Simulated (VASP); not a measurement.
VASP ran on this input.

### INCAR
```
SYSTEM = KCl
PREC = Accurate
ENCUT = 400
EDIFF = 1E-6
NELM = 100
ALGO = Normal
LREAL = .FALSE.
LASPH = .TRUE.
ISMEAR = 2
SIGMA = 0.2
GGA = PE
LWAVE = .FALSE.
LCHARG = .FALSE.
ISIF = 2
```

File KPOINTS:
```
Automatic mesh
0
Gamma
6 6 6
0 0 0
```

**POSCAR**
```
KCl
1
    0.0000000000     3.2079000000     3.2079000000
    3.2079000000     0.0000000000     3.2079000000
    3.2079000000     3.2079000000     0.0000000000
K Cl
1 1
Direct
  0.0000000000   0.0000000000   0.0000000000
  0.5000000000   0.5000000000   0.5000000000
```

POTCAR, in this order: K_sv Cl (PBE.64 set). Program: vasp_std.

**Question.** What happens when VASP runs on this input?

**Answer.** There is a fault: Methfessel-Paxton smearing was used on a material with a gap. The run ends without an error. Against the sound run, the energy per atom (σ→0) decreases by 0.001 eV/atom; the pressure falls by 0.08 GPa; the Fermi level lands just inside the valence band, so a gap read from the occupations is zero, though the bands themselves stay about 5 eV apart.

**standard output**
```
 POSCAR found type information on POSCAR K Cl
 POSCAR found :  2 types and       2 ions
 Reading from existing POTCAR
 Reading from existing POTCAR
 LDA part: xc-table for (Slater+PW92), standard interpolation
 POSCAR, INCAR and KPOINTS ok, starting setup
 WAVECAR not read
 entering main loop
       N       E                     dE             d eps       ncg     rms          rms(c)
DAV:   1     0.915654781875E+02    0.91565E+02   -0.61101E+03   384   0.957E+02
DAV:   2    -0.253386401419E+01   -0.94099E+02   -0.88264E+02   580   0.245E+02
DAV:   3    -0.701303077245E+01   -0.44792E+01   -0.44674E+01   508   0.495E+01
DAV:   4    -0.711123993309E+01   -0.98209E-01   -0.98009E-01   612   0.726E+00
DAV:   5    -0.711228431555E+01   -0.10444E-02   -0.10443E-02   504   0.789E-01    0.309E+00
DAV:   6    -0.680940343375E+01    0.30288E+00   -0.56324E-01   460   0.401E+00    0.253E+00
DAV:   7    -0.679250753180E+01    0.16896E-01   -0.13599E-01   484   0.217E+00    0.148E+00
DAV:   8    -0.680561381028E+01   -0.13106E-01   -0.21187E-02   512   0.120E+00    0.178E-01
DAV:   9    -0.680661374988E+01   -0.99994E-03   -0.15486E-03   496   0.264E-01    0.104E-01
DAV:  10    -0.680728326763E+01   -0.66952E-03   -0.65027E-04   412   0.201E-01    0.126E-02
DAV:  11    -0.680729532405E+01   -0.12056E-04   -0.23108E-05   532   0.338E-02    0.693E-03
DAV:  12    -0.680729862355E+01   -0.32995E-05   -0.59519E-06   468   0.175E-02    0.262E-03
DAV:  13    -0.680729877752E+01   -0.15397E-06   -0.61925E-07   376   0.664E-03
   1 F= -.68072988E+01 E0= -.68123936E+01  d E =0.203792E-01
```

OUTCAR:
```
------------------------ aborting loop because EDIFF is reached ----------------------------------------
  FORCE on cell =-STRESS in cart. coord.  units (eV):
  Direction    XX          YY          ZZ          XY          YZ          ZX
  --------------------------------------------------------------------------------------
  Total       -0.1292636     -0.1292636     -0.1292636     -0.0000000     -0.0000000      0.0000000
  in kB       -3.1368542     -3.1368542     -3.1368542     -0.0000000     -0.0000000      0.0000000
  external PRESSURE =      -3.1368542 kB  Pullay stress =       0.0000000 kB
  volume of cell :       66.02
      direct lattice vectors                 reciprocal lattice vectors
     0.000000000  3.207900000  3.207900000    -0.155865208  0.155865208  0.155865208
     3.207900000  0.000000000  3.207900000     0.155865208 -0.155865208  0.155865208
     3.207900000  3.207900000  0.000000000     0.155865208  0.155865208 -0.155865208
  FREE ENERGIE OF THE ION-ELECTRON SYSTEM (eV)
  ---------------------------------------------------
  free  energy   TOTEN  =        -6.8072987775 eV

  energy  without entropy=       -6.8276779731  energy(sigma->0) =       -6.81239358
```
(Selected blocks of OUTCAR.)

To mend it, set ISMEAR = 0, set SIGMA = 0.05.

The mended run (PBE GGA, plane waves, VASP's PBE PAW potentials (set 64)) converges, and its OSZICAR ends with
```
   1 F= -.68103132E+01 E0= -.68103132E+01  d E =-.775931E-16
```

The compound is KCl in the rock salt structure. The cell was not relaxed at this level.
